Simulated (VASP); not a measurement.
Level of theory: r2SCAN meta-GGA, VASP's PBE PAW potentials (set 64) (plane waves; VASP).

VASP input:

POSCAR:
```
SbAs
1
    2.0127500000     1.1620620000     3.6123330000
   -2.0127500000     1.1620620000     3.6123330000
    0.0000000000    -2.3241240000     3.6123330000
As Sb
1 1
Direct
  0.0000000000   0.0000000000   0.0000000000
  0.5000000000   0.5000000000   0.5000000000
```

**INCAR**
```
SYSTEM = SbAs
PREC = Accurate; ENCUT = 400; LREAL = .FALSE.
LASPH = .TRUE.
EDIFF = 1E-6; NELM = 100; ALGO = Normal
LMAXMIX = 4; LMIXTAU = .TRUE.
ISMEAR = 0; SIGMA = 0.05
METAGGA = R2SCAN
IBRION = 2; NSW = 60; ISIF = 3
EDIFFG = -0.01
LWAVE = .FALSE.; LCHARG = .FALSE.
```

**KPOINTS**
```
Automatic mesh
0
Gamma
7 7 7
0 0 0
```

POTCAR, in this order: As Sb (PBE.64 set). Program: vasp_std.

The run wrote:

### OSZICAR
```
...
DAV:   3    -0.402544302146E+02    0.15475E-03   -0.57989E-04   797   0.195E-01    0.379E-02
DAV:   4    -0.402544115135E+02    0.18701E-04   -0.10940E-04   838   0.769E-02    0.292E-02
DAV:   5    -0.402544078016E+02    0.37118E-05   -0.32100E-05   804   0.523E-02    0.826E-03
DAV:   6    -0.402544168980E+02   -0.90964E-05   -0.12824E-05   796   0.341E-02    0.287E-03
DAV:   7    -0.402544178313E+02   -0.93329E-06   -0.53224E-06   785   0.165E-02
   3 F= -.40254418E+02 E0= -.40253529E+02  d E =-.333895E-01
       N       E                     dE             d eps       ncg     rms          rms(c)
DAV:   1    -0.402595564809E+02   -0.51396E-02   -0.16324E-01   814   0.249E+00    0.218E-01
DAV:   2    -0.402593537866E+02    0.20269E-03   -0.48649E-03   830   0.510E-01    0.127E-01
DAV:   3    -0.402595437840E+02   -0.19000E-03   -0.93225E-04   815   0.249E-01    0.417E-02
DAV:   4    -0.402595497898E+02   -0.60058E-05   -0.13662E-04   837   0.924E-02    0.249E-02
DAV:   5    -0.402595624973E+02   -0.12707E-04   -0.65179E-05   804   0.669E-02    0.120E-02
DAV:   6    -0.402595728135E+02   -0.10316E-04   -0.17138E-05   814   0.323E-02    0.257E-03
DAV:   7    -0.402595739458E+02   -0.11322E-05   -0.39346E-06   681   0.135E-02    0.168E-03
DAV:   8    -0.402595740750E+02   -0.12926E-06   -0.33881E-07   400   0.538E-03
   4 F= -.40259574E+02 E0= -.40258404E+02  d E =-.515624E-02
       N       E                     dE             d eps       ncg     rms          rms(c)
DAV:   1    -0.402601997429E+02   -0.62580E-03   -0.39683E-02   813   0.123E+00    0.108E-01
DAV:   2    -0.402601348259E+02    0.64917E-04   -0.10922E-03   831   0.249E-01    0.615E-02
DAV:   3    -0.402601910760E+02   -0.56250E-04   -0.18181E-04   825   0.112E-01    0.235E-02
DAV:   4    -0.402601879787E+02    0.30973E-05   -0.32288E-05   832   0.441E-02    0.120E-02
DAV:   5    -0.402601907558E+02   -0.27771E-05   -0.13837E-05   802   0.324E-02    0.568E-03
DAV:   6    -0.402601928110E+02   -0.20552E-05   -0.45753E-06   794   0.163E-02    0.147E-03
DAV:   7    -0.402601932434E+02   -0.43234E-06   -0.10338E-06   400   0.665E-03
   5 F= -.40260193E+02 E0= -.40258773E+02  d E =-.577541E-02
       N       E                     dE             d eps       ncg     rms          rms(c)
DAV:   1    -0.402602214683E+02   -0.28657E-04   -0.14616E-03   813   0.236E-01    0.209E-02
DAV:   2    -0.402602183526E+02    0.31157E-05   -0.43892E-05   834   0.488E-02    0.117E-02
DAV:   3    -0.402602203148E+02   -0.19622E-05   -0.58986E-06   825   0.207E-02    0.509E-03
DAV:   4    -0.402602197889E+02    0.52592E-06   -0.12690E-06   411   0.876E-03
   6 F= -.40260220E+02 E0= -.40258733E+02  d E =-.580196E-02
       N       E                     dE             d eps       ncg     rms          rms(c)
DAV:   1    -0.402602310452E+02   -0.10730E-04   -0.13697E-03   813   0.228E-01    0.205E-02
DAV:   2    -0.402602274772E+02    0.35680E-05   -0.43233E-05   832   0.482E-02    0.112E-02
DAV:   3    -0.402602298630E+02   -0.23858E-05   -0.63352E-06   823   0.211E-02    0.522E-03
DAV:   4    -0.402602291454E+02    0.71767E-06   -0.15349E-06   423   0.102E-02
   7 F= -.40260229E+02 E0= -.40258680E+02  d E =-.581131E-02
       N       E                     dE             d eps       ncg     rms          rms(c)
DAV:   1    -0.402604359220E+02   -0.20606E-03   -0.91571E-03   813   0.592E-01    0.714E-02
DAV:   2    -0.402603902015E+02    0.45720E-04   -0.30855E-04   825   0.131E-01    0.398E-02
DAV:   3    -0.402603845468E+02    0.56547E-05   -0.61286E-05   818   0.632E-02    0.128E-02
DAV:   4    -0.402603843368E+02    0.20996E-06   -0.12855E-05   830   0.254E-02    0.934E-03
DAV:   5    -0.402603854658E+02   -0.11289E-05   -0.25912E-06   733   0.146E-02    0.324E-03
DAV:   6    -0.402603865127E+02   -0.10469E-05   -0.95497E-07   402   0.864E-03    0.834E-04
DAV:   7    -0.402603865070E+02    0.56939E-08   -0.31967E-07   396   0.355E-03
   8 F= -.40260387E+02 E0= -.40258702E+02  d E =-.157362E-03
       N       E                     dE             d eps       ncg     rms          rms(c)
DAV:   1    -0.402603868846E+02   -0.37198E-06   -0.14746E-05   812   0.238E-02    0.297E-03
DAV:   2    -0.402603867494E+02    0.13520E-06   -0.51045E-07   406   0.534E-03
   9 F= -.40260387E+02 E0= -.40258707E+02  d E =-.157604E-03
       N       E                     dE             d eps       ncg     rms          rms(c)
DAV:   1    -0.402604388040E+02   -0.51919E-04   -0.22569E-03   813   0.296E-01    0.213E-02
DAV:   2    -0.402604399060E+02   -0.11019E-05   -0.51982E-05   826   0.548E-02    0.121E-02
DAV:   3    -0.402604454414E+02   -0.55354E-05   -0.69960E-06   871   0.223E-02    0.553E-03
DAV:   4    -0.402604455233E+02   -0.81969E-07   -0.92987E-07   418   0.938E-03
  10 F= -.40260446E+02 E0= -.40258699E+02  d E =-.587739E-04
       N       E                     dE             d eps       ncg     rms          rms(c)
DAV:   1    -0.402606638208E+02   -0.21838E-03   -0.20488E-02   813   0.890E-01    0.647E-02
DAV:   2    -0.402606722804E+02   -0.84596E-05   -0.48368E-04   824   0.166E-01    0.367E-02
DAV:   3    -0.402607271769E+02   -0.54897E-04   -0.66713E-05   874   0.683E-02    0.174E-02
DAV:   4    -0.402607288494E+02   -0.16725E-05   -0.10528E-05   876   0.311E-02    0.312E-03
DAV:   5    -0.402607322277E+02   -0.33783E-05   -0.84521E-06   801   0.251E-02    0.288E-03
DAV:   6    -0.402607338500E+02   -0.16222E-05   -0.21058E-06   526   0.102E-02    0.784E-04
DAV:   7    -0.402607339219E+02   -0.71899E-07   -0.14901E-07   399   0.326E-03
  11 F= -.40260734E+02 E0= -.40259012E+02  d E =-.347172E-03
       N       E                     dE             d eps       ncg     rms          rms(c)
DAV:   1    -0.402610767781E+02   -0.34293E-03   -0.82388E-02   812   0.178E+00    0.121E-01
DAV:   2    -0.402611337812E+02   -0.57003E-04   -0.18054E-03   824   0.326E-01    0.696E-02
DAV:   3    -0.402613389732E+02   -0.20519E-03   -0.27824E-04   893   0.139E-01    0.297E-02
DAV:   4    -0.402613412647E+02   -0.22915E-05   -0.32731E-05   827   0.553E-02    0.564E-03
DAV:   5    -0.402613538257E+02   -0.12561E-04   -0.28692E-05   821   0.463E-02    0.550E-03
DAV:   6    -0.402613580631E+02   -0.42374E-05   -0.65141E-06   834   0.181E-02    0.132E-03
DAV:   7    -0.402613583058E+02   -0.24274E-06   -0.39332E-07   398   0.485E-03
  12 F= -.40261358E+02 E0= -.40260236E+02  d E =-.971556E-03
       N       E                     dE             d eps       ncg     rms          rms(c)
DAV:   1    -0.402613904936E+02   -0.32431E-04   -0.21418E-02   813   0.878E-01    0.123E-01
DAV:   2    -0.402611752633E+02    0.21523E-03   -0.99517E-04   843   0.216E-01    0.658E-02
DAV:   3    -0.402611370164E+02    0.38247E-04   -0.16541E-04   798   0.103E-01    0.248E-02
DAV:   4    -0.402611180207E+02    0.18996E-04   -0.49457E-05   833   0.468E-02    0.170E-02
DAV:   5    -0.402611157215E+02    0.22992E-05   -0.68104E-06   800   0.227E-02    0.413E-03
DAV:   6    -0.402611167958E+02   -0.10743E-05   -0.38410E-06   784   0.179E-02    0.194E-03
DAV:   7    -0.402611175679E+02   -0.77214E-06   -0.18391E-06   397   0.963E-03
  13 F= -.40261118E+02 E0= -.40260162E+02  d E =0.240738E-03
       N       E                     dE             d eps       ncg     rms          rms(c)
DAV:   1    -0.402615262234E+02   -0.40943E-03   -0.12283E-02   814   0.667E-01    0.934E-02
DAV:   2    -0.402614055049E+02    0.12072E-03   -0.57198E-04   843   0.164E-01    0.499E-02
DAV:   3    -0.402613902735E+02    0.15231E-04   -0.92968E-05   798   0.776E-02    0.192E-02
DAV:   4    -0.402613834920E+02    0.67815E-05   -0.28808E-05   816   0.356E-02    0.130E-02
DAV:   5    -0.402613844743E+02   -0.98222E-06   -0.37521E-06   797   0.164E-02
  14 F= -.40261384E+02 E0= -.40260310E+02  d E =-.261684E-04
```

**OUTCAR**
```
------------------------ aborting loop because EDIFF is reached ----------------------------------------
  FORCE on cell =-STRESS in cart. coord.  units (eV):
  Direction    XX          YY          ZZ          XY          YZ          ZX
  --------------------------------------------------------------------------------------
  Total        0.0026846      0.0026846     -0.0000610      0.0000000     -0.0000000      0.0000000
  in kB        0.0876730      0.0876730     -0.0019908      0.0000000     -0.0000000      0.0000000
  external PRESSURE =       0.0577851 kB  Pullay stress =       0.0000000 kB
  volume of cell :       49.06
      direct lattice vectors                 reciprocal lattice vectors
     2.045341281  1.180878597  3.385345404     0.244457981  0.141137850  0.098463611
    -2.045341281  1.180878597  3.385345404    -0.244457981  0.141137850  0.098463611
    -0.000000000 -2.361757193  3.385345404     0.000000000 -0.282275701  0.098463611
 POSITION                                       TOTAL-FORCE (eV/Angst)
 -----------------------------------------------------------------------------------
     -0.00000      2.36176      6.77069         0.000000     -0.000000      0.000000
     -0.00000     -0.00000      5.07802        -0.000000      0.000000     -0.000000
 -----------------------------------------------------------------------------------
    total drift:                               -0.000000      0.000000      0.000000
  FREE ENERGIE OF THE ION-ELECTRON SYSTEM (eV)
  ---------------------------------------------------
  free  energy   TOTEN  =       -40.2613844743 eV

  energy  without entropy=      -40.2592354045  energy(sigma->0) =      -40.26030994

 reached required accuracy - stopping structural energy minimisation
```
(Selected blocks of OUTCAR.)

File CONTCAR:
```
SbAs
   1.00000000000000
     2.0453412808510421    1.1808785965933624    3.3853454042099340
    -2.0453412808510421    1.1808785965933624    3.3853454042099340
    -0.0000000000000000   -2.3617571931867252    3.3853454042099340
  As              Sb
     1     1
Direct
     1.0000000000000000    1.0000000000000000    0.0000000000000000
     0.5000000000000000    0.5000000000000000    0.5000000000000000
```

Energy and stress use the plane-wave basis of the starting cell.

The structure comes from a measured SbAs entry (R-3m) of the Crystallography Open Database, whose conditions weren't checked. This run relaxes it. Symmetry was kept, which holds both atoms on inversion centres, each with six equally distant neighbours. Real SbAs is layered like arsenic and antimony, with three short and three long bonds per atom, so this relaxed cell is that of an idealised, undistorted structure and not of the real material.
